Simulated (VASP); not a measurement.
# Ca3MgO4 (Pm-3m) in VASP: single point with r2SCAN

Aim: the single point of Ca3MgO4 with r2SCAN.

All numbers are computed with VASP 6.6.1; they aren't measurements. Logs are shortened: lines on timing, memory, paths and dates and some standing lists are left out, and cuts for length are marked.

### 1 The cell of the first run

The structure is cubic, space group Pm-3m (No. 221). The conventional cell has a = 4.686 Å, b = 4.686 Å, c = 4.686 Å, α = 90.00°, β = 90.00°, γ = 90.00°. Mg (site symmetry m-3m) has 6 O at 2.34 Å within 3.1 Å. Within 3.1 Å of Ca (site symmetry 4/mmm) lie 6 O at 2.34 Å. Within 3.1 Å of O (site symmetry m-3m) lie 6 Ca at 2.34 Å. O (site symmetry 4/mmm) has 2 Mg at 2.34 Å and 4 Ca at 2.34 Å within 3.1 Å.

### 2 Single point, r2SCAN

POSCAR

```
Ca3MgO4
1.0
    4.6858013119      0.0000000000      0.0000000000
    0.0000000000      4.6858013119      0.0000000000
    0.0000000000      0.0000000000      4.6858013119
Mg Ca O
1 3 4
Direct
    0.0000000000      0.0000000000      0.0000000000
    0.0000000000      0.5000000000      0.5000000000
    0.5000000000      0.0000000000      0.5000000000
    0.5000000000      0.5000000000      0.0000000000
    0.5000000000      0.5000000000      0.5000000000
    0.5000000000      0.0000000000      0.0000000000
    0.0000000000      0.5000000000      0.0000000000
    0.0000000000      0.0000000000      0.5000000000
```

INCAR.step1

```
  PREC = Accurate
  ENCUT = 520
  ISMEAR = 0
  SIGMA = 0.01
  LREAL = F
  LASPH = T
  NELM = 60
  NBANDS = 38
  GGA = PE
  ALGO = Normal
  EDIFF = 1E-4
  LWAVE = T
  LCHARG = F
```

INCAR.step2

```
  PREC = Accurate
  ENCUT = 520
  EDIFF = 1E-6
  ISMEAR = 0
  SIGMA = 0.01
  LREAL = F
  LASPH = T
  NELM = 60
  ALGO = Normal
  ISIF = 2
  LWAVE = F
  LCHARG = F
  METAGGA = R2SCAN
  LMIXTAU = T
  NBANDS = 38
  ISTART = 1
```

KPOINTS

```
regular mesh
0
Gamma
  4 4 4
```

Potentials or basis: VASP PAW PBE potentials, release 64 (Mg, Ca_sv, O).

Run with:

```
$ cat potpaw_PBE.64/Mg/POTCAR potpaw_PBE.64/Ca_sv/POTCAR potpaw_PBE.64/O/POTCAR > POTCAR
$ cp INCAR.step1 INCAR
$ mpirun -np 1 vasp_std > vasp.out
$ cp INCAR.step2 INCAR
$ mpirun -np 1 vasp_std > vasp.out
```

OUTCAR:

```text
PREC = Accurate
   ENCUT = 520
   EDIFF = 1E-6
   ISMEAR = 0
   LREAL = F
   LASPH = T
   NELM = 60
   ISIF = 2
   METAGGA = R2SCAN
   ISTART = 1

 ion  position               nearest neighbor table
   1  0.000  0.000  0.000-   6 2.34   7 2.34   8 2.34   8 2.34   7 2.34   6 2.34   2 3.31   3 3.31
                             2 3.31   2 3.31   4 3.31   3 3.31   2 3.31   3 3.31   4 3.31   4 3.31
   2  0.000  0.500  0.500-   5 2.34   7 2.34   8 2.34   7 2.34   8 2.34   5 2.34   1 3.31   1 3.31
                             1 3.31   1 3.31
   3  0.500  0.000  0.500-   5 2.34   6 2.34   8 2.34   6 2.34   5 2.34   8 2.34   1 3.31   1 3.31
                             1 3.31   1 3.31
   4  0.500  0.500  0.000-   5 2.34   6 2.34   7 2.34   5 2.34   6 2.34   7 2.34   1 3.31   1 3.31
                             1 3.31   1 3.31
   5  0.500  0.500  0.500-   2 2.34   3 2.34   4 2.34   4 2.34   3 2.34   2 2.34
   6  0.500  0.000  0.000-   1 2.34   3 2.34   4 2.34   3 2.34   4 2.34   1 2.34
   7  0.000  0.500  0.000-   1 2.34   2 2.34   4 2.34   2 2.34   1 2.34   4 2.34
   8  0.000  0.000  0.500-   1 2.34   2 2.34   3 2.34   1 2.34   2 2.34   3 2.34

  LATTYP: Found a simple cubic cell.
 ALAT       =     4.6858013119

  Lattice vectors:

 A1 = (   4.6858013119,   0.0000000000,   0.0000000000)
 A2 = (   0.0000000000,   4.6858013119,   0.0000000000)
 A3 = (   0.0000000000,   0.0000000000,   4.6858013119)

Analysis of symmetry for initial positions (statically):
=====================================================================
 Subroutine PRICEL returns:
 Original cell was already a primitive cell.

 Routine SETGRP: Setting up the symmetry group for a
 simple cubic supercell.

 Subroutine GETGRP returns: Found 48 space group operations
 (whereof 48 operations were pure point group operations)
 out of a pool of 48 trial point group operations.

The static configuration has the point symmetry O_h .

Analysis of symmetry for dynamics (positions and initial velocities):
=====================================================================
 Subroutine PRICEL returns:
 Original cell was already a primitive cell.

 Routine SETGRP: Setting up the symmetry group for a
 simple cubic supercell.

 Subroutine GETGRP returns: Found 48 space group operations
 (whereof 48 operations were pure point group operations)
 out of a pool of 48 trial point group operations.

The dynamic configuration has the point symmetry O_h .

 Subroutine INISYM returns: Found 48 space group operations
 (whereof 48 operations are pure point group operations),
 and found     1 'primitive' translations

----------------------------------------------------------------------------------------

                                     Primitive cell

  volume of cell :     102.8849

  direct lattice vectors                    reciprocal lattice vectors
     4.685801312  0.000000000  0.000000000     0.213410671  0.000000000  0.000000000
     0.000000000  4.685801312  0.000000000     0.000000000  0.213410671  0.000000000
     0.000000000  0.000000000  4.685801312     0.000000000  0.000000000  0.213410671

  length of vectors
     4.685801312  4.685801312  4.685801312     0.213410671  0.213410671  0.213410671

  position of ions in fractional coordinates (direct lattice)
     0.000000000  0.000000000  0.000000000
     0.000000000  0.500000000  0.500000000
     0.500000000  0.000000000  0.500000000
     0.500000000  0.500000000  0.000000000
     0.500000000  0.500000000  0.500000000
     0.500000000  0.000000000  0.000000000
     0.000000000  0.500000000  0.000000000
     0.000000000  0.000000000  0.500000000

  ion indices of the primitive-cell ions
   primitive index   ion index
                 1           1
                 2           2
                 3           3
                 4           4
                 5           5
                 6           6
                 7           7
                 8           8

----------------------------------------------------------------------------------------

 KPOINTS: regular mesh

Automatic generation of k-mesh.
 Grid dimensions read from file:
 generate k-points for:    4    4    4

 Generating k-lattice:

  Cartesian coordinates                     Fractional coordinates (reciprocal lattice)
     0.053352668  0.000000000  0.000000000     0.250000000  0.000000000  0.000000000
     0.000000000  0.053352668  0.000000000     0.000000000  0.250000000  0.000000000
     0.000000000  0.000000000  0.053352668     0.000000000  0.000000000  0.250000000

  Length of vectors
     0.053352668  0.053352668  0.053352668

  Shift w.r.t. Gamma in fractional coordinates (k-lattice)
     0.000000000  0.000000000  0.000000000

 Subroutine IBZKPT returns following result:
 ===========================================

 Found     10 irreducible k-points:

 Following reciprocal coordinates:
            Coordinates               Weight
  0.000000  0.000000  0.000000      1.000000
  0.250000  0.000000  0.000000      6.000000
  0.500000  0.000000  0.000000      3.000000
  0.250000  0.250000  0.000000     12.000000
  0.500000  0.250000  0.000000     12.000000
  0.500000  0.500000  0.000000      3.000000
  0.250000  0.250000  0.250000      8.000000
  0.500000  0.250000  0.250000     12.000000
  0.500000  0.500000  0.250000      6.000000
  0.500000  0.500000  0.500000      1.000000
   k-points           NKPTS =     10   k-points in BZ     NKDIM =     10   number of bands    NBANDS=     38
   number of dos      NEDOS =    301   number of ions     NIONS =      8
   total plane-waves  NPLWV =  46656
   dimension x,y,z NGX =    36 NGY =   36 NGZ =   36
   dimension x,y,z NGXF=    72 NGYF=   72 NGZF=   72
   ions per type =               1   3   4
   NGX,Y,Z   is equivalent  to a cutoff of  12.77, 12.77, 12.77 a.u.
   NGXF,Y,Z  is equivalent  to a cutoff of  25.54, 25.54, 25.54 a.u.
 SYSTEM =  unknown system
   PREC   = accura    normal or accurate (medium, high low for compatibility)
   ISTART =      1    job   : 0-new  1-cont  2-samecut
   ICHARG =      0    charge: 1-file 2-atom 10-const
   ISPIN  =      1    spin polarized calculation?
   LNONCOLLINEAR =      F non collinear calculations
   LSORBIT =      F    spin-orbit coupling
   LASPH  =      T    aspherical Exc in radial PAW
   ENCUT  =  520.0 eV  38.22 Ry    6.18 a.u.   8.71  8.71  8.71*2*pi/ulx,y,z
   NELM   =     60;   NELMIN=  2; NELMDL=  0     # of ELM steps
   EDIFF  = 0.1E-05   stopping-criterion for ELM
   LREAL  =      F    real-space projection
   EDIFFG = 0.1E-04   stopping-criterion for IOM
   NSW    =      0    number of steps for IOM
   IBRION =     -1    ionic relax: 0-MD 1-quasi-New 2-CG
   NFREE  =      0    steps in history (QN), initial steepest desc. (CG)
   ISIF   =      2    stress and relaxation
   ISYM   =      2    0-nonsym 1-usesym 2-fastsym
   POTIM  = 0.5000    time-step for ionic-motion
   TEBEG  =    0.0;   TEEND  =   0.0 temperature during run
   PSTRESS=    0.0 pullay stress
   NELECT =      56.0000    total number of electrons
   NUPDOWN=      -1.0000    fix difference up-down
   EMIN   =  10.00;   EMAX   =-10.00  energy-range for DOS
   EFERMI =   0.00;   METHOD = LEGACY
   ISMEAR =     0;   SIGMA  =   0.01  broadening in eV -4-tet -1-fermi 0-gaus
   EFERMI_NEDOS =   21; number of points for ismear=-14 and -15
   IALGO  =     38    algorithm
   IMIX   =      4    mixing-type and parameters
     AMIX     =   0.40;   BMIX     =  1.00
     AMIX_MAG =   1.60;   BMIX_MAG =  1.00
  volume/ion in A,a.u.               =      12.86        86.79
  Fermi-wavevector in a.u.,A,eV,Ry     =   1.336658  2.525917 24.308912  1.786655
  Thomas-Fermi vector in A             =   2.465267
   LORBIT       =      0    0 simple, 1 ext, 2 COOP (PROOUT), +10 PAW based schemes
   METAGGA = R2SCAN    functional components
   LHFCALC =     F    Hartree Fock is set to
   AEXX    =    0.0000 exact exchange contribution
   IVDW    =     0    specifies the selected vdW correction
   LEPSILON=     F    determine dielectric tensor
   LRPA    =     F    only Hartree local field effects (RPA)
 non-spin polarized calculation
 Gauss-broadening in eV      SIGMA  =   0.01
  energy-cutoff  :      520.00
  volume of cell :      102.88
 maximum number of plane-waves:      2800
 NGX is ok and might be reduce to    36
   NGX = 17   NGY = 17   NGZ = 17

 number of electron      56.0000025 magnetization

 Free energy of the ion-electron system (eV)
  ---------------------------------------------------
  ext. energy  EPLUGINS =         0.00000000
  ---------------------------------------------------
  free energy    TOTEN  =       -73.53517570 eV

  energy without entropy =      -73.53517570  energy(sigma->0) =      -73.53517570

 E-fermi :   2.1890     XC(G=0): -11.1304

 val. band max:        2.1293383576   @ k =   0.0000   0.0000   0.0000
 cond. band min:       6.3173948135   @ k =   0.0000   0.0000   0.0000
 fundamental gap:      4.1880564559
 Fermi energy:         2.1889914331

 k-point     1 :       0.0000    0.0000    0.0000
  band No.  band energies     occupation
      1     -36.4944      2.00000
      2     -36.3559      2.00000
      3     -36.3559      2.00000
      4     -17.0039      2.00000
      5     -17.0039      2.00000
      6     -17.0039      2.00000
[... 30 lines left out ...]
     37      11.1801      0.00000
     38      11.1801      0.00000

 k-point     2 :       0.2500    0.0000    0.0000
  band No.  band energies     occupation
      1     -36.4761      2.00000
      2     -36.3729      2.00000
      3     -36.3550      2.00000
      4     -17.1387      2.00000
      5     -16.9589      2.00000
      6     -16.9589      2.00000
[... 30 lines left out ...]
     37      11.3317      0.00000
     38      11.6627      0.00000

 k-point     3 :       0.5000    0.0000    0.0000
  band No.  band energies     occupation
      1     -36.4468      2.00000
      2     -36.4008      2.00000
      3     -36.3541      2.00000
      4     -17.2076      2.00000
      5     -17.1020      2.00000
      6     -17.0547      2.00000
[... 30 lines left out ...]
     37      11.3291      0.00000
     38      11.3291      0.00000

 k-point     4 :       0.2500    0.2500    0.0000
  band No.  band energies     occupation
      1     -36.4597      2.00000
      2     -36.3774      2.00000
      3     -36.3644      2.00000
      4     -17.3333      2.00000
      5     -17.1560      2.00000
      6     -16.9881      2.00000
[... 30 lines left out ...]
     37      11.2371      0.00000
     38      11.6980      0.00000

 k-point     5 :       0.5000    0.2500    0.0000
  band No.  band energies     occupation
      1     -36.4324      2.00000
      2     -36.3998      2.00000
      3     -36.3669      2.00000
      4     -17.4351      2.00000
      5     -17.4025      2.00000
      6     -17.1219      2.00000
[... 30 lines left out ...]
     37      11.1859      0.00000
     38      11.4959      0.00000

 k-point     6 :       0.5000    0.5000    0.0000
  band No.  band energies     occupation
      1     -36.3989      2.00000
      2     -36.3988      2.00000
      3     -36.3988      2.00000
      4     -17.6228      2.00000
      5     -17.5818      2.00000
      6     -17.1236      2.00000
[... 30 lines left out ...]
     37      11.1403      0.00000
     38      11.3911      0.00000

 k-point     7 :       0.2500    0.2500    0.2500
  band No.  band energies     occupation
      1     -36.4459      2.00000
      2     -36.3765      2.00000
      3     -36.3765      2.00000
      4     -17.5023      2.00000
      5     -17.2327      2.00000
      6     -17.2204      2.00000
[... 30 lines left out ...]
     37      11.3496      0.00000
     38      11.7278      0.00000

 k-point     8 :       0.5000    0.2500    0.2500
  band No.  band energies     occupation
      1     -36.4219      2.00000
      2     -36.3988      2.00000
      3     -36.3756      2.00000
      4     -17.6391      2.00000
      5     -17.4514      2.00000
      6     -17.3965      2.00000
[... 30 lines left out ...]
     37      11.3755      0.00000
     38      11.4959      0.00000

 k-point     9 :       0.5000    0.5000    0.2500
  band No.  band energies     occupation
      1     -36.3979      2.00000
      2     -36.3978      2.00000
      3     -36.3978      2.00000
      4     -17.8076      2.00000
      5     -17.6175      2.00000
      6     -17.4189      2.00000
[... 30 lines left out ...]
     37      11.4337      0.00000
     38      11.7643      0.00000

 k-point    10 :       0.5000    0.5000    0.5000
  band No.  band energies     occupation
      1     -36.3969      2.00000
      2     -36.3969      2.00000
      3     -36.3969      2.00000
      4     -17.9784      2.00000
      5     -17.6122      2.00000
      6     -17.6122      2.00000
[... 30 lines left out ...]
     37      11.6840      0.00000
     38      11.6848      0.00000

------------------------ aborting loop because EDIFF is reached ----------------------------------------

  FORCE on cell =-STRESS in cart. coord.  units (eV):
  Direction    XX          YY          ZZ          XY          YZ          ZX
  --------------------------------------------------------------------------------------
  -------------------------------------------------------------------------------------
  Total        0.5570112      0.5570112      0.5570112     -0.0000000     -0.0000000      0.0000000
  in kB        8.6740696      8.6740696      8.6740696     -0.0000000     -0.0000000      0.0000000
  external PRESSURE =       8.6740696 kB  Pullay stress =       0.0000000 kB

 VOLUME and BASIS-vectors are now :
 -----------------------------------------------------------------------------
  energy-cutoff  :      520.00
  volume of cell :      102.88
      direct lattice vectors                 reciprocal lattice vectors
     4.685801312  0.000000000  0.000000000     0.213410671  0.000000000  0.000000000
     0.000000000  4.685801312  0.000000000     0.000000000  0.213410671  0.000000000
     0.000000000  0.000000000  4.685801312     0.000000000  0.000000000  0.213410671

 POSITION                                       TOTAL-FORCE (eV/Angst)
 -----------------------------------------------------------------------------------
      0.00000      0.00000      0.00000         0.000000      0.000000      0.000000
      0.00000      2.34290      2.34290         0.000000      0.000000      0.000000
      2.34290      0.00000      2.34290         0.000000      0.000000      0.000000
      2.34290      2.34290      0.00000         0.000000      0.000000      0.000000
      2.34290      2.34290      2.34290         0.000000      0.000000      0.000000
      2.34290      0.00000      0.00000         0.000000      0.000000      0.000000
      0.00000      2.34290      0.00000         0.000000      0.000000      0.000000
      0.00000      0.00000      2.34290         0.000000      0.000000      0.000000
 -----------------------------------------------------------------------------------
    total drift:                                0.000000      0.000000      0.000000

  FREE ENERGIE OF THE ION-ELECTRON SYSTEM (eV)
  ---------------------------------------------------
  free  energy   TOTEN  =       -73.5351757014 eV

  energy  without entropy=      -73.5351757014  energy(sigma->0) =      -73.53517570
```

It took 4.9 min on 1 thread of AMD EPYC 7R43 (Zen 3), shared host; peak memory 0.19 GiB.

Results:

```
Free energy            : -73.5352 eV
Pressure               : 0.9 GPa
Band gap on the k mesh : 4.19 eV, direct
```

Levels at points of the mesh, in eV from the valence-band top:
```
           k point  band 26  band 27  band 28  band 29  band 30  band 31
(0.00, 0.00, 0.00)     0.00     0.00     0.00     4.19     4.81     4.81
(0.50, 0.00, 0.00)    -0.45    -0.23    -0.23     5.46     6.36     6.80
(0.50, 0.50, 0.00)    -0.76    -0.74    -0.71     7.33     7.52     7.87
(0.50, 0.50, 0.50)    -1.25    -0.82    -0.82     8.04     8.04     8.04
```

Caveat: the PAW data sets were made with another functional, which shifts forces and pressure a little.
